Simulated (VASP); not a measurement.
All values below come from PBE GGA, VASP's PBE PAW potentials (set 64) (plane waves; VASP).

The input files of a VASP run:

File KPOINTS:
```
Automatic mesh
0
Gamma
5 5 5
0 0 0
```

### POSCAR
```
ZnCu
1
    2.8913440000     0.0000000000     0.0000000000
    0.0000000000     2.8913440000     0.0000000000
    0.0000000000     0.0000000000     2.8913440000
Zn Cu
1 1
Direct
  0.5000000000   0.5000000000   0.5000000000
  0.0000000000   0.0000000000   0.0000000000
```

INCAR:
```
ALGO  =  Normal
EDIFF  =  1E-6
ENCUT  =  300
GGA  =  PE
ISIF  =  2
ISMEAR  =  0
LASPH  =  T
LCHARG  =  F
LMAXMIX  =  4
LREAL  =  F
LWAVE  =  F
NELM  =  100
PREC  =  Accurate
SIGMA  =  0.1
SYSTEM  =  ZnCu
```

POTCAR, in this order: Zn Cu (PBE.64 set). Program: vasp_std.

The run wrote:

### OSZICAR
```
       N       E                     dE             d eps       ncg     rms          rms(c)
DAV:   1     0.859555387966E+02    0.85956E+02   -0.82657E+03   324   0.168E+03
DAV:   2    -0.390007477263E+01   -0.89856E+02   -0.87220E+02   300   0.275E+02
DAV:   3    -0.605249329534E+01   -0.21524E+01   -0.21489E+01   377   0.556E+01
DAV:   4    -0.606266622751E+01   -0.10173E-01   -0.10172E-01   328   0.354E+00
DAV:   5    -0.606279059601E+01   -0.12437E-03   -0.12437E-03   398   0.415E-01    0.983E+00
DAV:   6    -0.579738893230E+01    0.26540E+00   -0.16311E+01   322   0.103E+02    0.570E+00
DAV:   7    -0.496485018274E+01    0.83254E+00   -0.35740E+00   336   0.973E+01    0.250E+00
DAV:   8    -0.496201908756E+01    0.28311E-02   -0.13457E-01   382   0.477E+00    0.135E+00
DAV:   9    -0.495236338576E+01    0.96557E-02   -0.15095E-02   350   0.308E+00    0.529E-02
DAV:  10    -0.495238095868E+01   -0.17573E-04   -0.54707E-04   463   0.325E-01    0.317E-02
DAV:  11    -0.495238012037E+01    0.83831E-06   -0.23082E-05   364   0.142E-01    0.920E-03
DAV:  12    -0.495237896050E+01    0.11599E-05   -0.12776E-06   220   0.260E-02    0.232E-03
DAV:  13    -0.495237864582E+01    0.31468E-06   -0.64119E-07   178   0.208E-02
   1 F= -.49523786E+01 E0= -.49496740E+01  d E =-.540925E-02
```

**OUTCAR**
```
------------------------ aborting loop because EDIFF is reached ----------------------------------------
  FORCE on cell =-STRESS in cart. coord.  units (eV):
  Direction    XX          YY          ZZ          XY          YZ          ZX
  --------------------------------------------------------------------------------------
  Total        1.5020637      1.5020637      1.5020637      0.0000000      0.0000000      0.0000000
  in kB       99.5633821     99.5633821     99.5633821      0.0000000      0.0000000      0.0000000
  external PRESSURE =      99.5633821 kB  Pullay stress =       0.0000000 kB
  volume of cell :       24.17
      direct lattice vectors                 reciprocal lattice vectors
     2.891344000  0.000000000  0.000000000     0.345859918  0.000000000  0.000000000
     0.000000000  2.891344000  0.000000000     0.000000000  0.345859918  0.000000000
     0.000000000  0.000000000  2.891344000     0.000000000  0.000000000  0.345859918
 POSITION                                       TOTAL-FORCE (eV/Angst)
 -----------------------------------------------------------------------------------
      1.44567      1.44567      1.44567         0.000000      0.000000      0.000000
      0.00000      0.00000      0.00000         0.000000      0.000000      0.000000
 -----------------------------------------------------------------------------------
    total drift:                                0.000000      0.000000      0.000000
  FREE ENERGIE OF THE ION-ELECTRON SYSTEM (eV)
  ---------------------------------------------------
  free  energy   TOTEN  =        -4.9523786458 eV

  energy  without entropy=       -4.9469693927  energy(sigma->0) =       -4.94967402
```
(Selected blocks of OUTCAR.)

At this cut-off the stress carries a Pulay error, which pulls relaxed volumes low.

The structure comes from a computed database's ZnCu entry; how it stands against other phases isn't given here. The cell was scaled from that entry's and not relaxed at this level; it is compressed, as the large positive pressure shows. The k-mesh is coarse (spacing up to 0.43 per Å, 2π included), so the numbers may not be converged in it. The run is one of a series of settings (KPOINTS 5×5×5 Γ-centred mesh against the base run), some of them coarse on purpose. The electron count is odd and the run is not spin-polarised, which forces a metal.
